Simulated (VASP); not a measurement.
Data:

```
CELL_PARAMETERS angstrom
     10.93707     0.00000     0.00000
      0.00000    10.93707     0.00000
      0.00000     0.00000    10.93707
ATOMIC_POSITIONS crystal
  Si 0.50000 0.00000 0.00000
  Si 0.62500 0.12500 0.12500
  Si 0.75000 0.25000 0.00000
  Si 0.87500 0.37500 0.12500
  Si 0.75000 0.00000 0.25000
  Si 0.87500 0.12500 0.37500
  Si 0.00000 0.00000 0.00000
  Si 0.12500 0.12500 0.12500
  Si 0.25000 0.25000 0.00000
  Si 0.37500 0.37500 0.12500
  Si 0.50000 0.50000 0.00000
  Si 0.62500 0.62500 0.12500
  Si 0.75000 0.75000 0.00000
  Si 0.87500 0.87500 0.12500
  Si 0.25000 0.00000 0.25000
  Si 0.37500 0.12500 0.37500
  Si 0.50128 0.24950 0.25437
  Si 0.74843 0.49720 0.25169
  Si 0.87500 0.62500 0.37500
  Si 0.50000 0.00000 0.50000
  Si 0.62500 0.12500 0.62500
  Si 0.74963 0.25019 0.50170
  Si 0.87500 0.37500 0.62500
  Si 0.75000 0.00000 0.75000
  Si 0.87500 0.12500 0.87500
  Si 0.00000 0.50000 0.00000
  Si 0.12500 0.62500 0.12500
  Si 0.25000 0.75000 0.00000
  Si 0.37500 0.87500 0.12500
  Si 0.00000 0.25000 0.25000
  Si 0.12500 0.37500 0.37500
  Si 0.25000 0.50000 0.25000
  Si 0.37500 0.62500 0.37500
  Si 0.50000 0.75000 0.25000
  Si 0.62500 0.87500 0.37500
  Si 0.00000 0.00000 0.50000
  Si 0.12500 0.12500 0.62500
  Si 0.25000 0.25000 0.50000
  Si 0.37500 0.37500 0.62500
  Si 0.62500 0.62500 0.62500
  Si 0.75000 0.75000 0.50000
  Si 0.87500 0.87500 0.62500
  Si 0.25000 0.00000 0.75000
  Si 0.37500 0.12500 0.87500
  Si 0.50000 0.25000 0.75000
  Si 0.62500 0.37500 0.87500
  Si 0.75000 0.50000 0.75000
  Si 0.87500 0.62500 0.87500
  Si 0.00000 0.75000 0.25000
  Si 0.12500 0.87500 0.37500
  Si 0.00000 0.50000 0.50000
  Si 0.12500 0.62500 0.62500
  Si 0.25000 0.75000 0.50000
  Si 0.37500 0.87500 0.62500
  Si 0.00000 0.25000 0.75000
  Si 0.12500 0.37500 0.87500
  Si 0.25000 0.50000 0.75000
  Si 0.37500 0.62500 0.87500
  Si 0.50000 0.75000 0.75000
  Si 0.62500 0.87500 0.87500
  Si 0.00000 0.75000 0.75000
  Si 0.12500 0.87500 0.87500
  P  0.49654 0.49733 0.49876
```
Cell charge -1.

These are PBE GGA, VASP's PBE PAW potentials (set 64) (plane waves; VASP) values and carry that method's errors. Numerical set-up: PREC = Normal, LREAL = Auto, ISYM = 0, NELECT = 254.0, EDIFF = 1E-5, 400 eV cut-off, 1×1×1 Γ-centred mesh, Gaussian smearing of 0.050 eV, potentials Si P. Starting moments (MAGMOM): 63*0.0317. The cell's moment is fixed (NUPDOWN = 2), which holds the defect in a triplet. The negative phosphorus–vacancy pair has a singlet ground state, whose relaxed structure can differ.

The cell is charged, with a uniform compensating background. The supercell is sampled at Γ alone, which is coarse: total energies, pressure and levels can be off, energies of defects by several tenths of an eV.

Q: The ions are relaxed. Which structure does the run end with?

A: 
```
CELL_PARAMETERS angstrom
     10.93707     0.00000     0.00000
      0.00000    10.93707     0.00000
      0.00000     0.00000    10.93707
ATOMIC_POSITIONS crystal
  Si 0.50131 0.99886 0.99893
  Si 0.62481 0.12477 0.12486
  Si 0.75045 0.24941 0.99983
  Si 0.87511 0.37498 0.12482
  Si 0.75040 0.99972 0.24960
  Si 0.87508 0.12473 0.37512
  Si 0.00045 0.99942 0.99958
  Si 0.12600 0.12492 0.12514
  Si 0.25196 0.25117 0.00164
  Si 0.37904 0.37431 0.12910
  Si 0.50027 0.49961 0.00106
  Si 0.62557 0.62080 0.12907
  Si 0.74872 0.74792 0.00165
  Si 0.87498 0.87387 0.12514
  Si 0.25193 0.00137 0.25136
  Si 0.37900 0.12894 0.37437
  Si 0.50926 0.25254 0.25261
  Si 0.74728 0.49049 0.25256
  Si 0.87090 0.62073 0.37439
  Si 0.50033 0.00100 0.49966
  Si 0.62557 0.12874 0.62118
  Si 0.74772 0.25221 0.49140
  Si 0.87116 0.37428 0.62129
  Si 0.74869 0.00121 0.74820
  Si 0.87492 0.12485 0.87401
  Si 0.00104 0.49849 0.99893
  Si 0.12519 0.62377 0.12706
  Si 0.24929 0.75052 0.00204
  Si 0.37607 0.87464 0.12701
  Si 0.00010 0.24946 0.24954
  Si 0.12431 0.37492 0.37506
  Si 0.25274 0.49915 0.25349
  Si 0.37671 0.62316 0.38339
  Si 0.50069 0.74711 0.25340
  Si 0.62493 0.87543 0.37507
  Si 0.00098 0.99887 0.49860
  Si 0.12526 0.12686 0.62392
  Si 0.25276 0.25330 0.49929
  Si 0.37678 0.38321 0.62322
  Si 0.61659 0.62303 0.62325
  Si 0.74659 0.74706 0.49924
  Si 0.87298 0.87457 0.62387
  Si 0.24932 0.00184 0.75067
  Si 0.37597 0.12690 0.87475
  Si 0.50064 0.25333 0.74727
  Si 0.62493 0.37493 0.87566
  Si 0.74658 0.49913 0.74730
  Si 0.87293 0.62383 0.87478
  Si 0.99848 0.74796 0.25141
  Si 0.12589 0.87401 0.37451
  Si 0.99889 0.49956 0.49971
  Si 0.12268 0.62568 0.62592
  Si 0.24933 0.75057 0.50211
  Si 0.37421 0.87722 0.62594
  Si 0.99866 0.25112 0.74830
  Si 0.12595 0.37429 0.87430
  Si 0.24927 0.50178 0.75074
  Si 0.37403 0.62573 0.87729
  Si 0.49803 0.75051 0.75079
  Si 0.62551 0.87391 0.87429
  Si 0.99793 0.75054 0.75066
  Si 0.12491 0.87486 0.87503
  P  0.50282 0.49710 0.49716
```
Cell charge -1. The cell ends with 2.00 μB, on the first 30 sites 0.01 0.00 0.00 0.00 0.00 0.00 0.00 0.00 0.01 0.01 0.00 0.01 0.01 0.00 0.01 0.01 0.14 0.14 0.01 0.00 0.01 0.14 0.01 0.01 0.00 0.01 0.00 0.00 0.00 0.00 μB.

Q: How much energy does the relaxation gain?

A: The energy (σ→0) changes by -3.2 meV/atom, in 16 ionic steps.

```tsv
step	E(σ→0) (eV)	max force (eV/Å)	pressure (GPa)	volume (Å³)
1	-326.7486	0.820	1.38	1308.29
2	-326.8528	0.367	1.35	1308.29
3	-326.8670	0.256	1.35	1308.29
4	-326.9001	0.129	1.33	1308.29
5	-326.9064	0.205	1.32	1308.29
6	-326.9226	0.121	1.29	1308.29
7	-326.9262	0.150	1.27	1308.29
8	-326.9358	0.082	1.23	1308.29
9	-326.9374	0.077	1.21	1308.29
10	-326.9435	0.055	1.18	1308.29
11	-326.9444	0.077	1.16	1308.29
12	-326.9475	0.057	1.15	1308.29
13	-326.9477	0.056	1.15	1308.29
14	-326.9492	0.042	1.14	1308.29
15	-326.9493	0.039	1.14	1308.29
16	-326.9498	0.022	1.14	1308.29
```

The cell is a supercell with a defect, built from Si (diamond): P_Si-vac_Si, charge -1.
